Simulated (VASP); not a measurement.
Method: PBE GGA with D3 dispersion (zero damping), VASP's PBE PAW potentials (set 64) (plane waves; VASP).

A VASP calculation is set up with these files.

INCAR:
```
SYSTEM = Zn
PREC = Accurate
ENCUT = 520
EDIFF = 1E-7
NELM = 100
ALGO = Normal
LREAL = .FALSE.
LASPH = .TRUE.
ISMEAR = 0
SIGMA = 0.05
GGA = PE
IVDW = 11
LMAXMIX = 4
LWAVE = .FALSE.
LCHARG = .FALSE.
LORBIT = 11
ICHARG = 11
```

**POSCAR**
```
Zn
1
    1.3252373079    -2.2953787699     0.0000000000
    1.3252373079     2.2953787699     0.0000000000
    0.0000000000     0.0000000000     4.6572508635
Zn
2
Direct
  0.3333330000   0.6666670000   0.2500000000
  0.6666670000   0.3333330000   0.7500000000
```

**KPOINTS**
```
k-points along high-symmetry lines
10
Line-mode
Reciprocal
  0.000000   0.000000   0.000000 ! GAMMA
 -0.000000   0.500000   0.000000 ! M

 -0.000000   0.500000   0.000000 ! M
 -0.333333   0.666667   0.000000 ! K

 -0.333333   0.666667   0.000000 ! K
  0.000000   0.000000   0.000000 ! GAMMA

  0.000000   0.000000   0.000000 ! GAMMA
  0.000000   0.000000   0.500000 ! A

  0.000000   0.000000   0.500000 ! A
 -0.000000   0.500000   0.500000 ! L

 -0.000000   0.500000   0.500000 ! L
 -0.333333   0.666667   0.500000 ! H

 -0.333333   0.666667   0.500000 ! H
  0.000000   0.000000   0.500000 ! A

 -0.000000   0.500000   0.500000 ! L
 -0.000000   0.500000   0.000000 ! M

 -0.333333   0.666667   0.500000 ! H
 -0.333333   0.666667   0.000000 ! K
```

POTCAR, in this order: Zn (PBE.64 set). Program: vasp_std. Read from the step before: CHGCAR.

What VASP printed:

OUTCAR:
```
 ion  position               nearest neighbor table
   1  0.333  0.667  0.250-   2 2.79   2 2.79   2 2.79   2 2.79   2 2.79   2 2.79
   2  0.667  0.333  0.750-   1 2.79   1 2.79   1 2.79   1 2.79   1 2.79   1 2.79
  LATTYP: Found a hexagonal cell.
 ALAT       =     2.6504749800
 C/A-ratio  =     1.7571382106
 Subroutine PRICEL returns:
 Original cell was already a primitive cell.
 Subroutine GETGRP returns: Found 24 space group operations
The static configuration has the point symmetry D_3d.
 The point group associated with its full space group is D_6h.
The dynamic configuration has the point symmetry D_3d.
 Subroutine INISYM returns: Found 24 space group operations
   k-points           NKPTS =     90   k-points in BZ     NKDIM =     90   number of bands    NBANDS=     16
   number of dos      NEDOS =    301   number of ions     NIONS =      2
   total plane-waves  NPLWV =  14400
   dimension x,y,z NGX =    20 NGY =   20 NGZ =   36
   dimension x,y,z NGXF=    40 NGYF=   40 NGZF=   72
   ions per type =               2
   PREC   = accura    normal or accurate (medium, high low for compatibility)
   ISTART =      0    job   : 0-new  1-cont  2-samecut
   ICHARG =     11    charge: 1-file 2-atom 10-const
   ISPIN  =      1    spin polarized calculation?
   LNONCOLLINEAR =      F non collinear calculations
   LSORBIT =      F    spin-orbit coupling
...
```

File OSZICAR:
```
       N       E                     dE             d eps       ncg     rms          rms(c)
DAV:   1     0.951489298395E+02    0.95149E+02   -0.13116E+04  2952   0.244E+03
DAV:   2     0.152469785441E+01   -0.93624E+02   -0.92121E+02  2936   0.302E+02
DAV:   3    -0.112866512652E+01   -0.26534E+01   -0.26501E+01  3600   0.611E+01
DAV:   4    -0.113591536371E+01   -0.72502E-02   -0.72500E-02  3464   0.324E+00
DAV:   5    -0.113592629499E+01   -0.10931E-04   -0.10931E-04  3472   0.103E-01
DAV:   6    -0.113592632871E+01   -0.33715E-07   -0.33892E-07  3448   0.525E-03
   1 F= -.18772641E+01 E0= -.18769651E+01  d E =-.597949E-03
```

OUTCAR:
```
 val. band max:        3.5690907562   @ k =  -0.3333   0.6667   0.2222

 cond. band min:       3.6350773443   @ k =  -0.3333   0.6667   0.1667



 k-point     1 :       0.0000    0.0000    0.0000
  band No.  band energies     occupation
      1      -7.3339      2.00000
      2      -5.1948      2.00000
      3      -4.3930      2.00000
      4      -4.2113      2.00000
      5      -4.2113      2.00000
      6      -4.1371      2.00000
      7      -4.1371      2.00000
      8      -3.8655      2.00000
      9      -3.8655      2.00000
     10      -3.5600      2.00000
     11      -3.5600      2.00000
     12      -0.0761      2.00000
     13       1.3359      2.00000
     14      19.9320      0.00000
     15      20.8491      0.00000
     16      20.8491      0.00000

 k-point     2 :       0.0000    0.0556    0.0000
  band No.  band energies     occupation
      1      -7.2417      2.00000
      2      -5.1564      2.00000
      3      -4.3881      2.00000
      4      -4.2164      2.00000
      5      -4.1888      2.00000
      6      -4.1468      2.00000
      7      -4.1162      2.00000
      8      -3.8848      2.00000
      9      -3.8758      2.00000
     10      -3.6195      2.00000
     11      -3.5574      2.00000
     12       0.0807      2.00000
     13       1.3840      2.00000
     14      19.1169      0.00000
     15      19.9361      0.00000
     16      20.0304      0.00000

 k-point     3 :       0.0000    0.1111    0.0000
  band No.  band energies     occupation
      1      -6.9686      2.00000
      2      -5.0515      2.00000
      3      -4.3848      2.00000
      4      -4.2225      2.00000
      5      -4.1639      2.00000
      6      -4.1235      2.00000
      7      -4.0557      2.00000
      8      -3.9548      2.00000
      9      -3.9041      2.00000
     10      -3.7527      2.00000
     11      -3.5514      2.00000
     12       0.5191      2.00000
     13       1.5341      2.00000
     14      16.4633      0.00000
...
```

The density is held fixed in this step, so its total energy and stress have no physical meaning. Zn is a metal: the "val. band max" and "cond. band min" are only the highest filled and lowest empty levels at the sampled k-points, and the space between them is no band gap.

The compound is Zn in the hcp structure. It was relaxed first, which changed the volume by -7 %.
